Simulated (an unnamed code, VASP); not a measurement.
# Ta (Ta(111) slab) in two plane-wave programs, part 2 of 2

Wanted: the spread between two codes on one cell, functional and k mesh. The cell is taken from a series of runs on this material, whose earlier steps may have relaxed, scaled, displaced or heated it; both programs get it as it stands.

VASP 6.6.1 and the unnamed code.

So far. Step 4 (Comparison): The forces differ by 2.6 meV/Å r.m.s., which is 0.5 % of the r.m.s. force of 0.552 eV/Å (both taken over all components). Where the cell holds vacuum, a pressure given here is an average over it and none of the material.

**5. VASP: single point, PBEsol**

Level of this step: PBEsol; plane waves and PAW (Ta_pv) (VASP).

A single point takes one fixed geometry, so differences don't come from the geometry; what else differs is listed under the comparison.

INCAR

```
SYSTEM = Ta
PREC = Accurate
ENCUT = 400
EDIFF = 1E-06
NELM = 120
ISMEAR = -1
SIGMA = 0.1
LREAL = .FALSE.
ALGO = Normal
GGA = PS
NBANDS = 95
LASPH = .TRUE.
LORBIT = 11
LWAVE = .FALSE.
LCHARG = .FALSE.
ISIF = 2
GGA_COMPAT = .FALSE.
KPAR = 4
```

POSCAR

```
Ta
1.0
    4.6951900000      0.0000000000      0.0000000000
    2.3475900000      4.0661500000      0.0000000000
    0.0000000000      0.0000000000     27.4592200000
Ta
14
Direct
    0.9999933333      0.0000033333      0.2841300000
    0.3333266667      0.3333366667      0.3112500000
    0.6666600000      0.6666700000      0.3394800000
    0.9999933333      0.0000033333      0.3799800000
    0.3333266667      0.3333366667      0.4125300000
    0.6666600000      0.6666700000      0.4470200000
    0.9999933333      0.0000033333      0.4837700000
    0.3333266667      0.3333366667      0.5162300000
    0.6666600000      0.6666700000      0.5529800000
    0.9999933333      0.0000033333      0.5874700000
    0.3333266667      0.3333366667      0.6200200000
    0.6666600000      0.6666700000      0.6605200000
    0.9999933333      0.0000033333      0.6887500000
    0.3333266667      0.3333366667      0.7158700000
```

KPOINTS

```
Automatic mesh
0
Gamma
9 9 1
0 0 0
```

Potentials, in the order of the species: Ta_pv (PBE family, release 64).

The run is started by

```
mpirun -np 4 vasp_std
```

Numbers of over 12 decimals in the logs are rounded to 6 here.

Log:

```text
[banner, memory and clock lines left out]
running    4 mpi-ranks, on    1 nodes
[...]
|                                                                             |
|               ----> ADVICE to this user running VASP <----                  |
|                                                                             |
|     You enforced a specific xc type in the INCAR file but a different       |
|     [... a line on the potential file left out ...]
|     I HOPE YOU KNOW WHAT YOU ARE DOING!                                     |
|                                                                             |

 LDA part: xc-table for (Slater+PW92), standard interpolation
 POSCAR, INCAR and KPOINTS ok, starting setup
[...]
entering main loop
       N       E                     dE             d eps       ncg     rms          rms(c)
DAV:   1     0.127610451340E+04    0.12761E+04   -0.78952E+04  2880   0.124E+03
DAV:   2    -0.115821232985E+03   -0.13919E+04   -0.13591E+04  2604   0.385E+02
DAV:   3    -0.179154494215E+03   -0.63333E+02   -0.60002E+02  2944   0.704E+01
DAV:   4    -0.182054860885E+03   -0.29004E+01   -0.28600E+01  3008   0.133E+01
[...]
DAV:  31    -0.168776952402E+03   -0.14282E-05   -0.11764E-07  1536   0.778E-04    0.170E-04
DAV:  32    -0.168776953765E+03   -0.13631E-05   -0.11213E-07  1520   0.452E-04    0.156E-04
DAV:  33    -0.168776953956E+03   -0.19082E-06   -0.32827E-08  1488   0.387E-04
   1 F= -.16877695E+03 E0= -.16847085E+03  d E =-.612205E+00
```

Parts of OUTCAR (step 5):

```text
  Total      -13.5827545    -13.5827290     -8.9530871      0.0000167      0.0000000     -0.0000000
  in kB      -41.5120012    -41.5119233    -27.3626797      0.0000510      0.0000000     -0.0000000
  external PRESSURE =     -36.7955347 kB  Pullay stress =       0.0000000 kB

 POSITION                                       TOTAL-FORCE (eV/Angst)
 -----------------------------------------------------------------------------------
      4.69517      0.00001      7.80199         0.000000     -0.000000      0.465430
      2.34757      1.35540      8.54668         0.000000      0.000000      0.256912
      4.69516      2.71078      9.32186         0.000000      0.000000      0.131671
      4.69517      0.00001     10.43395        -0.000000     -0.000000     -0.039452
      2.34757      1.35540     11.32775         0.000000      0.000000     -0.051939
      4.69516      2.71078     12.27482         0.000000      0.000000     -0.011989
      4.69517      0.00001     13.28395         0.000000      0.000000     -0.000575
      2.34757      1.35540     14.17527        -0.000000      0.000000      0.000575
      4.69516      2.71078     15.18440         0.000000      0.000000      0.011989
      4.69517      0.00001     16.13147         0.000000      0.000000      0.051939
      2.34757      1.35540     17.02527         0.000000      0.000000      0.039452
      4.69516      2.71078     18.13736         0.000000      0.000000     -0.131671
      4.69517      0.00001     18.91254        -0.000000     -0.000000     -0.256912
      2.34757      1.35540     19.65723        -0.000000      0.000000     -0.465430
 -----------------------------------------------------------------------------------
    total drift:                               -0.000001     -0.000000      0.000045

  FREE ENERGIE OF THE ION-ELECTRON SYSTEM (eV)
  ---------------------------------------------------
  free  energy   TOTEN  =      -168.7769539561 eV

  energy  without entropy=     -168.1647485762  energy(sigma->0) =     -168.47085127

[... 1 part as in an earlier step ...]

[... 2 further parts left out ...]
[key lines of the parts left out:]
E-fermi :   0.6602
```

**6. The unnamed code: single point, PBEsol**

The same cell, functional, mesh and smearing now go to the unnamed code, which takes its cutoff from its data sets.

The cell is taken from a series of runs on this material, whose earlier steps may have relaxed, scaled, displaced or heated it; both programs get it as it stands.

input.yaml

```yaml
crystal:
  lattice:
    - [4.69519, 0.0, 0.0]
    - [2.34759, 4.06615, 0.0]
    - [0.0, 0.0, 27.45922]
  atoms:
    - { symbol: Ta, position: [0.0, 0.0, 0.28413] }
    - { symbol: Ta, position: [0.33333, 0.33333, 0.31125] }
    - { symbol: Ta, position: [0.66667, 0.66667, 0.33948] }
    - { symbol: Ta, position: [0.0, 0.0, 0.37998] }
    - { symbol: Ta, position: [0.33333, 0.33333, 0.41253] }
    - { symbol: Ta, position: [0.66667, 0.66667, 0.44702] }
    - { symbol: Ta, position: [0.0, 0.0, 0.48377] }
    - { symbol: Ta, position: [0.33333, 0.33333, 0.51623] }
    - { symbol: Ta, position: [0.66667, 0.66667, 0.55298] }
    - { symbol: Ta, position: [0.0, 0.0, 0.58747] }
    - { symbol: Ta, position: [0.33333, 0.33333, 0.62002] }
    - { symbol: Ta, position: [0.66667, 0.66667, 0.66052] }
    - { symbol: Ta, position: [0.0, 0.0, 0.68875] }
    - { symbol: Ta, position: [0.33333, 0.33333, 0.71587] }
kpoints:
  mp_grid: { grid: [9, 9, 1] }
hamiltonian:
  xc: pbesol
scf:
  occupations: { method: fermi_dirac, width: 0.1 }
output:
  forces: true
```

The run is started by

```
dft run input.yaml --threads 4 --pin off --max-ram 8192MiB --backend cpu --events-out ev --progress --plain --runs-dir out
```

Log:

```text
[...]
Crystal: 14 atoms, lattice volume = 524.233 Å³
Basis set: ecut = 420 eV, 10261 PW (Γ), exchange–correlation on 64×64×384 points (8 copies of the dense FFT grid, shifted against one another)
Bands: 110, of which v1, the nominal top of the filled ones, is band 91 counted from 1 (90 counted from 0)
Symmetry: 12 space group operations
[...]
k-points: 12 of 81
[...]
atom   7  Ta    -0.00000000    -0.00000000    -0.00152437
  atom   8  Ta     0.00000000     0.00000000     0.00152437
  atom   9  Ta    -0.00000000    -0.00000000     0.01196510
  atom  10  Ta    -0.00000000    -0.00000000     0.04923847
  atom  11  Ta    -0.00000000     0.00000000     0.03910854
  atom  12  Ta    -0.00000000    -0.00000000    -0.13187220
  atom  13  Ta    -0.00000000    -0.00000000    -0.26461830
  atom  14  Ta     0.00000000    -0.00000000    -0.47823355
  max |Σ_I F_I| component: 3.12e-17 eV/Å
[key lines of the parts left out:]
SCF converged after 9 iterations
Free energy (F): -137284.004742 eV
Fermi energy:    6.988523 eV
```

Run time: 7.5 s. Hardware: 4 threads of Intel Xeon Platinum 8488C (Sapphire Rapids), shared host; peak memory 1.8 GiB.

**7. Differences**

What differs besides the data sets and the points named for the pairs above, as far as they apply: the data sets hold 182 valence electrons in the unnamed code (on its default PAW (the set named soft_2) files) and 154 in VASP; the unnamed code makes its cores anew for this functional, VASP keeps those of its PBE data sets. Total energies have different zeros and are not compared.

Forces on 7 of the 14 atoms, those with the largest forces and the largest differences (eV/Å; atoms numbered as in POSCAR):

```
atom       unnamed x, y, z          VASP x, y, z
 Ta1   0.000, 0.000, 0.478   0.000, 0.000, 0.465
 Ta2   0.000, 0.000, 0.265   0.000, 0.000, 0.257
 Ta3   0.000, 0.000, 0.132   0.000, 0.000, 0.132
Ta10   0.000, 0.000, 0.049   0.000, 0.000, 0.052
Ta12  0.000, 0.000, -0.132  0.000, 0.000, -0.132
Ta13  0.000, 0.000, -0.265  0.000, 0.000, -0.257
Ta14  0.000, 0.000, -0.478  0.000, 0.000, -0.465
```

The forces differ by 3.3 meV/Å r.m.s., which is 2.8 % of the r.m.s. force of 0.120 eV/Å (both taken over all components). Where the cell holds vacuum, a pressure given here is an average over it and none of the material.

**8. VASP: single point, PBE, pair 3**

A single point takes one fixed geometry, so differences don't come from the geometry; what else differs is listed under the comparison.

INCAR: that of step 5 with these lines changed.

```diff
@@ -9,3 +9,3 @@
 ALGO = Normal
-GGA = PS
+GGA = PE
 NBANDS = 95
```

POSCAR is that of step 5.

KPOINTS

```
Automatic mesh
0
Gamma
11 11 1
0 0 0
```

The run is started by

```
mpirun -np 4 vasp_std
```

Log:

```text
[... set-up lines as in an earlier step ...]
 entering main loop
       N       E                     dE             d eps       ncg     rms          rms(c)
DAV:   1     0.128704381694E+04    0.12870E+04   -0.78837E+04  3840   0.124E+03
DAV:   2    -0.105396243947E+03   -0.13924E+04   -0.13589E+04  3455   0.385E+02
DAV:   3    -0.168797364135E+03   -0.63401E+02   -0.60245E+02  3952   0.703E+01
DAV:   4    -0.171546047554E+03   -0.27487E+01   -0.27091E+01  4016   0.130E+01
[...]
DAV:  30    -0.159167799718E+03   -0.42324E-05   -0.33963E-07  2128   0.167E-03    0.363E-04
DAV:  31    -0.159167800931E+03   -0.12129E-05   -0.10777E-07  2056   0.758E-04    0.194E-04
DAV:  32    -0.159167801559E+03   -0.62765E-06   -0.70110E-08  2000   0.383E-04
   1 F= -.15916780E+03 E0= -.15886272E+03  d E =-.610167E+00
```

Parts of OUTCAR (step 8):

```text
  Total       -3.0494909     -3.0494852      0.2103215      0.0000037      0.0000000      0.0000000
  in kB       -9.3199409     -9.3199234      0.6427905      0.0000115      0.0000000      0.0000000
  external PRESSURE =      -5.9990246 kB  Pullay stress =       0.0000000 kB

 POSITION                                       TOTAL-FORCE (eV/Angst)
 -----------------------------------------------------------------------------------
      4.69517      0.00001      7.80199        -0.000000      0.000000     -0.050613
      2.34757      1.35540      8.54668         0.000000      0.000000     -0.002194
      4.69516      2.71078      9.32186        -0.000000     -0.000000      0.037898
      4.69517      0.00001     10.43395        -0.000000     -0.000000      0.014235
      2.34757      1.35540     11.32775        -0.000000     -0.000000     -0.037916
      4.69516      2.71078     12.27482        -0.000000     -0.000000     -0.004175
      4.69517      0.00001     13.28395         0.000000     -0.000000      0.012089
      2.34757      1.35540     14.17527        -0.000000      0.000000     -0.012089
      4.69516      2.71078     15.18440         0.000000     -0.000000      0.004175
      4.69517      0.00001     16.13147         0.000000     -0.000000      0.037916
      2.34757      1.35540     17.02527        -0.000000      0.000000     -0.014235
      4.69516      2.71078     18.13736        -0.000000     -0.000000     -0.037898
      4.69517      0.00001     18.91254        -0.000000     -0.000000      0.002194
      2.34757      1.35540     19.65723         0.000000      0.000000      0.050613
 -----------------------------------------------------------------------------------
    total drift:                               -0.000001     -0.000000      0.000045

  FREE ENERGIE OF THE ION-ELECTRON SYSTEM (eV)
  ---------------------------------------------------
  free  energy   TOTEN  =      -159.1678015587 eV

  energy  without entropy=     -158.5576348522  energy(sigma->0) =     -158.86271821

[... 1 part as in an earlier step ...]

[... 2 further parts left out ...]
[key lines of the parts left out:]
E-fermi :   0.7846
```

**9. The unnamed code: single point, PBE, pair 3**

The same cell, functional, mesh and smearing now go to the unnamed code, which takes its cutoff from its data sets.

The cell is taken from a series of runs on this material, whose earlier steps may have relaxed, scaled, displaced or heated it; both programs get it as it stands.

input.yaml: that of step 6 with these lines changed.

```diff
@@ -21,5 +21,5 @@
 kpoints:
-  mp_grid: { grid: [9, 9, 1] }
+  mp_grid: { grid: [11, 11, 1] }
 hamiltonian:
-  xc: pbesol
+  xc: pbe
 scf:
```

The run is started by

```
dft run input.yaml --threads 4 --pin off --max-ram 8192MiB --backend cpu --events-out ev --progress --plain --runs-dir out
```

Log:

```text
[...]
Crystal: 14 atoms, lattice volume = 524.233 Å³
Basis set: ecut = 420 eV, 10261 PW (Γ), exchange–correlation on 64×64×384 points (8 copies of the dense FFT grid, shifted against one another)
Bands: 110, of which v1, the nominal top of the filled ones, is band 91 counted from 1 (90 counted from 0)
Symmetry: 12 space group operations
[...]
k-points: 16 of 121
[...]
atom   7  Ta    -0.00000000    -0.00000000     0.01105151
  atom   8  Ta     0.00000000     0.00000000    -0.01105151
  atom   9  Ta    -0.00000000    -0.00000000     0.00399568
  atom  10  Ta    -0.00000000    -0.00000000     0.03485302
  atom  11  Ta     0.00000000     0.00000000    -0.01716289
  atom  12  Ta    -0.00000000    -0.00000000    -0.03856657
  atom  13  Ta    -0.00000000    -0.00000000    -0.00429721
  atom  14  Ta     0.00000000     0.00000000     0.04214210
  max |Σ_I F_I| component: 3.82e-17 eV/Å
[key lines of the parts left out:]
SCF converged after 9 iterations
Free energy (F): -139045.268083 eV
Fermi energy:    7.114620 eV
```

Run time: 10 s. Hardware: 4 threads of Intel Xeon Platinum 8488C (Sapphire Rapids), shared host; peak memory 1.8 GiB.

**10. Comparison**

What differs besides the data sets and the points named for the pairs above, as far as they apply: the data sets hold 182 valence electrons in the unnamed code (on its default PAW (the set named soft_2) files) and 154 in VASP. Total energies have different zeros and are not compared.

The largest component of a force difference here is 8 meV/Å. Where the cell holds vacuum, a pressure given here is an average over it and none of the material.

**11. Summary of results**

```
r.m.s. force difference (single point, PBE, pair 1) : 0.47 % of the r.m.s. force
r.m.s. force difference (single point, PBEsol)      : 3.3 meV/Å
r.m.s. force difference (single point, PBE, pair 3) : 2.5 meV/Å
```

**Reading.** The r.m.s. force difference is 3.3 meV/Å (single point, PBEsol), within the 12 meV/Å picked in this series as the mark of a large difference. The data sets hold unlike numbers of valence electrons (182 in the unnamed code and 154 in VASP), so part of the differences may come from the potentials. 2 further pairs of this series are not shown here. How closely two codes agree says nothing of how well the functional describes the real material.

[Lines on the potential files, build, host, timing and source positions are cut from VASP's logs without a mark.]

[Logs are printed without paths, hosts, clocks, repeated set-up lines and the standing remarks that a program may print on its own settings, such as how far it seeks lower states.]

[Hosts, paths, dates, database ids (printed as entryN), source tags and the programs' standing remarks are cut or masked in the printed files.]

[VASP runs that did not converge can be left out without a line of their own.]
